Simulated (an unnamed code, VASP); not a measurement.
# Cross-check of Al5Ga11O24 (amorphous (Al0.31Ga0.69)2O3) between VASP and the unnamed code, part 2 of 4

Wanted: the spread between two codes on one cell, functional and k mesh. Of the first pair: The structure shown is the start of the unnamed-code relaxation below; VASP solves that cell, so the two are compared at the walk's first step.

VASP 6.6.1 and the unnamed code.

So far: The structure; the unnamed code: relaxation, PBE.

### Step 3. VASP: single point, PBE, start cell, pair 1

Level of this step: PBE; plane waves and PAW (Al, Ga_d, O) (VASP).

The same cell, functional, mesh and smearing now go to VASP, with its own data sets.

Lines of VASP's logs that name or quote its potential files are left out.

Contents of INCAR:

```
SYSTEM = Al5Ga11O24
PREC = Accurate
ENCUT = 520
EDIFF = 1E-06
NELM = 120
ISMEAR = -1
SIGMA = 0.025
LREAL = Auto
ALGO = Normal
GGA = PE
NBANDS = 360
LORBIT = 11
LWAVE = .FALSE.
LCHARG = .FALSE.
ISIF = 2
LASPH = .TRUE.
GGA_COMPAT = .FALSE.
EFERMI = MIDGAP
NCORE = 2
```

Contents of POSCAR:

```
Al5Ga11O24
1.0
    9.9160100000      0.0467500000      0.2208500000
    0.0462800000      9.8484100000     -0.0414600000
    0.2186400000     -0.0414600000     10.1828700000
Al Ga O
10 22 48
Direct
    0.7037668010      0.4014330865      0.0766695949
    0.6199366082      0.6861822111      0.6364154815
    0.3996443532      0.3662171880      0.7559187056
    0.8647564910      0.1767186894      0.2345748582
    0.4255142672      0.9000710816      0.7347282368
    0.3732835253      0.9575990193      0.0621988093
    0.0013451201      0.2126706204      0.7026133354
    0.5718083277      0.1543042052      0.2721446491
    0.1975903304      0.4041020568      0.5282220284
    0.9281134952      0.3870547842      0.4573929969
    0.4228397945      0.5936811960      0.0020161167
    0.6267878775      0.6829025768      0.1786517002
    0.9883996800      0.9680858436      0.4537864836
    0.8253980439      0.6836730025      0.3974769318
    0.0925640422      0.4316066697      0.2138642292
    0.8962130216      0.0067480081      0.9395829591
    0.5525940464      0.1505377873      0.9476995092
    0.7402417510      0.1382435276      0.5230400846
    0.2005247353      0.7005479015      0.2015795967
    0.9976093495      0.4131160448      0.9086933022
    0.0876755727      0.6897614998      0.4957280572
    0.4205646416      0.1458651977      0.5306721848
    0.4094391718      0.6903672855      0.4356333712
    0.2185273225      0.2341916425      0.9510725195
    0.0826612086      0.9921209121      0.1345374737
    0.9288784775      0.6741903372      0.0344410878
    0.6260077958      0.8473768795      0.9329666807
    0.5899353078      0.4003393562      0.5061648491
    0.5736024558      0.9088253771      0.4486455977
    0.2064112212      0.6307284687      0.7868375109
    0.7145612296      0.3991974780      0.7758362701
    0.1607221968      0.9484626541      0.7202809978
    0.9930475844      0.8619287146      0.0157343662
    0.5635307601      0.3401115310      0.6850667106
    0.5247362276      0.7745571459      0.3108480363
    0.7335434299      0.0773979440      0.3434597370
    0.5663980636      0.7879435910      0.7735323272
    0.0320510195      0.6177878466      0.1815337932
    0.0147523841      0.0650106037      0.3000664131
    0.2875148041      0.5612092059      0.1172135252
    0.7032224238      0.2630752899      0.1869021631
    0.2259027497      0.0710167277      0.0304583807
    0.3297630569      0.3152503838      0.6013375512
    0.1319555417      0.3014237084      0.8035018267
    0.2377055517      0.8767875162      0.1634268472
    0.9343848459      0.1199825090      0.0776515444
    0.9692210911      0.7993492720      0.3745887498
    0.0874726371      0.8666031556      0.5777262240
    0.0472233144      0.5994178682      0.8808639014
    0.7462357716      0.7561355982      0.0463074960
    0.7662255338      0.3295786910      0.5124727531
    0.9404383257      0.3334373281      0.2916789184
    0.8808446339      0.3173877016      0.7873540914
    0.5874322473      0.0590987285      0.5931251034
    0.3662550814      0.5349599465      0.8303741484
    0.0484442180      0.3102329980      0.5587681424
    0.0248755897      0.0548985553      0.7989969743
    0.4565432164      0.9895093935      0.8933333618
    0.4497616773      0.8146586965      0.5696867271
    0.5708348940      0.5254629023      0.0858811716
    0.7228320398      0.5689186381      0.7124072006
    0.7134556086      0.7891920791      0.5147422320
    0.1878421505      0.5709934018      0.6116437161
    0.9412018992      0.5642880888      0.4858091034
    0.4987177015      0.0871314106      0.1211024656
    0.3200837427      0.0383192551      0.6644392221
    0.7164425989      0.0132906120      0.9089504905
    0.9060388737      0.0892455253      0.5784814531
    0.7393949821      0.5820632976      0.2813486731
    0.6530954338      0.3107784617      0.9335726321
    0.4746373748      0.7826104813      0.0424068427
    0.5213149636      0.5715917780      0.5268127537
    0.8514017486      0.4861251208      0.0159800401
    0.4565310603      0.0372536661      0.3746310866
    0.2398952572      0.7032191517      0.3812259803
    0.3951803515      0.2643088224      0.8971618672
    0.1072897244      0.3514556488      0.0505335348
    0.5124659520      0.2778032680      0.3998616911
    0.2644063048      0.8118477822      0.7952438828
    0.1918854689      0.4272232802      0.3603635096
```

Contents of KPOINTS:

```
Automatic mesh
0
Gamma
1 1 1
0 0 0
```

The projector-augmented-wave data sets are Al, Ga_d and O (PBE family, release 64).

On the command line:

```
> mpirun -np 8 vasp_gam
```

Numbers of over 12 decimals in the logs are rounded to 6 here.

The log of the run:

```text
[banner, memory and clock lines left out]
running    8 mpi-ranks, on    1 nodes
[...]
LDA part: xc-table for (Slater+PW92), standard interpolation
 POSCAR, INCAR and KPOINTS ok, starting setup
[...]
entering main loop
       N       E                     dE             d eps       ncg     rms          rms(c)
DAV:   1     0.161924960421E+05    0.16192E+05   -0.22560E+05   768   0.303E+03
DAV:   2     0.396575712903E+04   -0.12227E+05   -0.11485E+05   720   0.934E+02
DAV:   3    -0.583736531358E+01   -0.39716E+04   -0.37166E+04   976   0.369E+02
DAV:   4    -0.553756959288E+03   -0.54792E+03   -0.53966E+03   944   0.147E+02
[...]
DAV:  17    -0.503264781481E+03   -0.29562E-04   -0.27077E-04   968   0.593E-02    0.874E-03
DAV:  18    -0.503264786136E+03   -0.46544E-05   -0.60969E-05   992   0.406E-02    0.525E-03
DAV:  19    -0.503264786266E+03   -0.12986E-06   -0.85684E-06   728   0.258E-02
   1 F= -.50326479E+03 E0= -.50326479E+03  d E =-.851844E-18
```

From OUTCAR (step 3):

```text
  Total       20.2061872      7.3802962      7.6325183     -0.5396206     -0.3611467      0.2103181
  in kB       32.5721823     11.8969676     12.3035472     -0.8698634     -0.5821651      0.3390307
  external PRESSURE =      18.9242324 kB  Pullay stress =       0.0000000 kB

 POSITION                                       TOTAL-FORCE (eV/Angst)
 -----------------------------------------------------------------------------------
      7.01390      3.98320      0.91950        -0.045113     -0.123413      0.060401
      6.31820      6.76040      6.58900        -0.061703      0.061263      0.015857
      4.14510      3.59400      7.77050        -0.225060      0.016018      0.093609
      8.63440      1.77110      2.57230         0.089309     -0.004462     -0.002166
      4.42170      8.85370      7.53830         0.077807      0.036792     -0.012297
      3.75940      9.44570      0.67610         0.045770     -0.012861      0.001919
      0.17680      2.06540      7.14610         0.064774     -0.089062     -0.067857
[...]
4.22080      5.86650      0.08930         0.016551      0.011991     -0.202881
      6.28590      6.74740      1.92930        -0.091212      0.052777     -0.013155
      9.94500      9.56150      4.79900         0.039206     -0.008509     -0.080116
      8.30320      6.75520      4.20140        -0.133074     -0.043738     -0.077443
      0.98460      4.24610      2.18030         0.072564      0.017683     -0.115385
      9.09260      0.06940      9.76530         0.175462      0.022620      0.015357
[...]
-----------------------------------------------------------------------------------
    total drift:                                0.028299     -0.016103     -0.003587

  FREE ENERGIE OF THE ION-ELECTRON SYSTEM (eV)
  ---------------------------------------------------
  free  energy   TOTEN  =      -503.2647862655 eV

  energy  without entropy=     -503.2647862655  energy(sigma->0) =     -503.26478627

[... 3 further parts left out ...]
[key lines of the parts left out:]
E-fermi :   3.6032
```

The run ends at a pressure of 1.89 GPa, with forces up to 0.25 eV/Å.

### Step 4. Differences

Known differences besides the potentials themselves: the cutoff is 420 eV in the unnamed code and 520 eV in VASP (PREC = Accurate, projectors in real space). Total energies have different zeros and are not compared.

Forces on 10 of the 80 atoms, those with the largest forces and the largest differences (eV/Å; atoms numbered as in POSCAR):

```
atom        unnamed x, y, z           VASP x, y, z
 Al3   -0.220, 0.013, 0.094   -0.225, 0.016, 0.094
 Al9   0.093, 0.164, -0.087   0.106, 0.169, -0.076
Ga11   0.033, 0.035, -0.209   0.017, 0.012, -0.203
Ga24  -0.117, -0.138, 0.104  -0.095, -0.171, 0.135
 O38  -0.184, -0.029, 0.006  -0.212, -0.019, 0.023
 O44   0.128, 0.026, -0.025   0.143, 0.015, -0.088
 O55   0.112, -0.060, 0.031  0.138, -0.108, -0.004
 O59  -0.082, -0.023, 0.031  -0.100, -0.019, 0.107
 O68   0.180, -0.033, 0.102   0.201, -0.002, 0.144
 O75  -0.128, 0.009, -0.155  -0.107, 0.009, -0.147
```

The forces differ by 22 meV/Å r.m.s., which is 28.1 % of the r.m.s. force of 0.077 eV/Å (both taken over all components).

### Step 5. The unnamed code: relaxation, PBE

The two programs are compared at the cell with which this relaxation starts, whose forces are those of its first step. The cell compared in this pair holds 1013.99 Å³, against 993.91 Å³ for the pair before.

The structure compared here is the start of the unnamed-code relaxation; VASP solves that cell, so the two are compared at the walk's first step.

Contents of input.yaml:

```yaml
crystal:
  lattice:
    - [10.11633, 0.04675, 0.22085]
    - [0.04722, 9.84841, -0.04146]
    - [0.22306, -0.04146, 10.18287]
  atoms:
    - { symbol: Al, position: [0.70377, 0.40143, 0.07667] }
    - { symbol: Al, position: [0.61994, 0.68618, 0.63642] }
    - { symbol: Al, position: [0.39964, 0.36622, 0.75592] }
    - { symbol: Al, position: [0.86476, 0.17672, 0.23457] }
    - { symbol: Al, position: [0.42551, 0.90007, 0.73473] }
    - { symbol: Al, position: [0.37328, 0.9576, 0.0622] }
    - { symbol: Al, position: [0.00135, 0.21267, 0.70261] }
    - { symbol: Al, position: [0.57181, 0.1543, 0.27214] }
    - { symbol: Al, position: [0.19759, 0.4041, 0.52822] }
    - { symbol: Al, position: [0.92811, 0.38705, 0.45739] }
    - { symbol: Ga, position: [0.42284, 0.59368, 0.00202] }
    - { symbol: Ga, position: [0.62679, 0.6829, 0.17865] }
    - { symbol: Ga, position: [0.9884, 0.96809, 0.45379] }
    - { symbol: Ga, position: [0.8254, 0.68367, 0.39748] }
    - { symbol: Ga, position: [0.09256, 0.43161, 0.21386] }
    - { symbol: Ga, position: [0.89621, 0.00675, 0.93958] }
    - { symbol: Ga, position: [0.55259, 0.15054, 0.9477] }
    - { symbol: Ga, position: [0.74024, 0.13824, 0.52304] }
    - { symbol: Ga, position: [0.20052, 0.70055, 0.20158] }
    - { symbol: Ga, position: [0.99761, 0.41312, 0.90869] }
    - { symbol: Ga, position: [0.08768, 0.68976, 0.49573] }
    - { symbol: Ga, position: [0.42056, 0.14587, 0.53067] }
    - { symbol: Ga, position: [0.40944, 0.69037, 0.43563] }
    - { symbol: Ga, position: [0.21853, 0.23419, 0.95107] }
    - { symbol: Ga, position: [0.08266, 0.99212, 0.13454] }
    - { symbol: Ga, position: [0.92888, 0.67419, 0.03444] }
    - { symbol: Ga, position: [0.62601, 0.84738, 0.93297] }
    - { symbol: Ga, position: [0.58994, 0.40034, 0.50616] }
    - { symbol: Ga, position: [0.5736, 0.90883, 0.44865] }
    - { symbol: Ga, position: [0.20641, 0.63073, 0.78684] }
    - { symbol: Ga, position: [0.71456, 0.3992, 0.77584] }
    - { symbol: Ga, position: [0.16072, 0.94846, 0.72028] }
    - { symbol: O, position: [0.99305, 0.86193, 0.01573] }
    - { symbol: O, position: [0.56353, 0.34011, 0.68507] }
    - { symbol: O, position: [0.52474, 0.77456, 0.31085] }
    - { symbol: O, position: [0.73354, 0.0774, 0.34346] }
    - { symbol: O, position: [0.5664, 0.78794, 0.77353] }
    - { symbol: O, position: [0.03205, 0.61779, 0.18153] }
    - { symbol: O, position: [0.01475, 0.06501, 0.30007] }
    - { symbol: O, position: [0.28751, 0.56121, 0.11721] }
    - { symbol: O, position: [0.70322, 0.26308, 0.1869] }
    - { symbol: O, position: [0.2259, 0.07102, 0.03046] }
    - { symbol: O, position: [0.32976, 0.31525, 0.60134] }
    - { symbol: O, position: [0.13196, 0.30142, 0.8035] }
    - { symbol: O, position: [0.23771, 0.87679, 0.16343] }
    - { symbol: O, position: [0.93438, 0.11998, 0.07765] }
    - { symbol: O, position: [0.96922, 0.79935, 0.37459] }
    - { symbol: O, position: [0.08747, 0.8666, 0.57773] }
    - { symbol: O, position: [0.04722, 0.59942, 0.88086] }
    - { symbol: O, position: [0.74624, 0.75614, 0.04631] }
    - { symbol: O, position: [0.76623, 0.32958, 0.51247] }
    - { symbol: O, position: [0.94044, 0.33344, 0.29168] }
    - { symbol: O, position: [0.88084, 0.31739, 0.78735] }
    - { symbol: O, position: [0.58743, 0.0591, 0.59313] }
    - { symbol: O, position: [0.36626, 0.53496, 0.83037] }
    - { symbol: O, position: [0.04844, 0.31023, 0.55877] }
    - { symbol: O, position: [0.02488, 0.0549, 0.799] }
    - { symbol: O, position: [0.45654, 0.98951, 0.89333] }
    - { symbol: O, position: [0.44976, 0.81466, 0.56969] }
    - { symbol: O, position: [0.57083, 0.52546, 0.08588] }
    - { symbol: O, position: [0.72283, 0.56892, 0.71241] }
    - { symbol: O, position: [0.71346, 0.78919, 0.51474] }
    - { symbol: O, position: [0.18784, 0.57099, 0.61164] }
    - { symbol: O, position: [0.9412, 0.56429, 0.48581] }
    - { symbol: O, position: [0.49872, 0.08713, 0.1211] }
    - { symbol: O, position: [0.32008, 0.03832, 0.66444] }
    - { symbol: O, position: [0.71644, 0.01329, 0.90895] }
    - { symbol: O, position: [0.90604, 0.08925, 0.57848] }
    - { symbol: O, position: [0.73939, 0.58206, 0.28135] }
    - { symbol: O, position: [0.6531, 0.31078, 0.93357] }
    - { symbol: O, position: [0.47464, 0.78261, 0.04241] }
    - { symbol: O, position: [0.52131, 0.57159, 0.52681] }
    - { symbol: O, position: [0.8514, 0.48613, 0.01598] }
    - { symbol: O, position: [0.45653, 0.03725, 0.37463] }
    - { symbol: O, position: [0.2399, 0.70322, 0.38123] }
    - { symbol: O, position: [0.39518, 0.26431, 0.89716] }
    - { symbol: O, position: [0.10729, 0.35146, 0.05053] }
    - { symbol: O, position: [0.51247, 0.2778, 0.39986] }
    - { symbol: O, position: [0.26441, 0.81185, 0.79524] }
    - { symbol: O, position: [0.19189, 0.42722, 0.36036] }
kpoints:
  mp_grid: { grid: [1, 1, 1] }
hamiltonian:
  xc: pbe
scf:
  occupations: { method: fermi_dirac, width: 0.025 }
output:
  forces: true
  eigenvalues: true
  stress: true
relax:
  f_tol: 0.05
  max_steps: 70
```

On the command line:

```
> dft run input.yaml --threads 4 --pin off --max-ram 8192MiB --backend cpu --events-out ev --progress --plain --runs-dir out
```

The log of the run:

```text
[...]
Crystal: 80 atoms, lattice volume = 1013.991 Å³
Basis set: ecut = 420 eV, 19823 PW (Γ), exchange–correlation on 144×144×144 points (8 copies of the dense FFT grid, shifted against one another)
Bands: 382, of which v1, the nominal top of the filled ones, is band 302 counted from 1 (301 counted from 0)
Symmetry: 1 space group operations
[...]
k-points: 1
[...]
- { symbol: O, position: [0.563163, 0.340515, 0.684887] }
    - { symbol: O, position: [0.525071, 0.773852, 0.311266] }
    - { symbol: O, position: [0.733860, 0.077778, 0.342522] }
    - { symbol: O, position: [0.565325, 0.787552, 0.773927] }
    - { symbol: O, position: [0.034172, 0.617518, 0.181205] }
    - { symbol: O, position: [0.013677, 0.063652, 0.298822] }
    - { symbol: O, position: [0.289341, 0.561311, 0.116825] }
[...]
- { symbol: O, position: [0.106663, 0.351445, 0.051021] }
    - { symbol: O, position: [0.514654, 0.278269, 0.399924] }
    - { symbol: O, position: [0.264261, 0.811859, 0.794606] }
    - { symbol: O, position: [0.189373, 0.426385, 0.361396] }
```

Run time: 18 s. Hardware: 4 threads of Intel Xeon 6975P-C (Granite Rapids), shared host; peak memory 1.6 GiB.

[end of part 2 of 4]

[Lines on the potential files, build, host, timing and source positions are cut from VASP's logs without a mark.]

[Logs are printed without paths, hosts, clocks, repeated set-up lines and the standing remarks that a program may print on its own settings, such as how far it seeks lower states.]

[Hosts, paths, dates, database ids (printed as entryN), source tags and the programs' standing remarks are cut or masked in the printed files.]

[VASP runs that did not converge can be left out without a line of their own.]
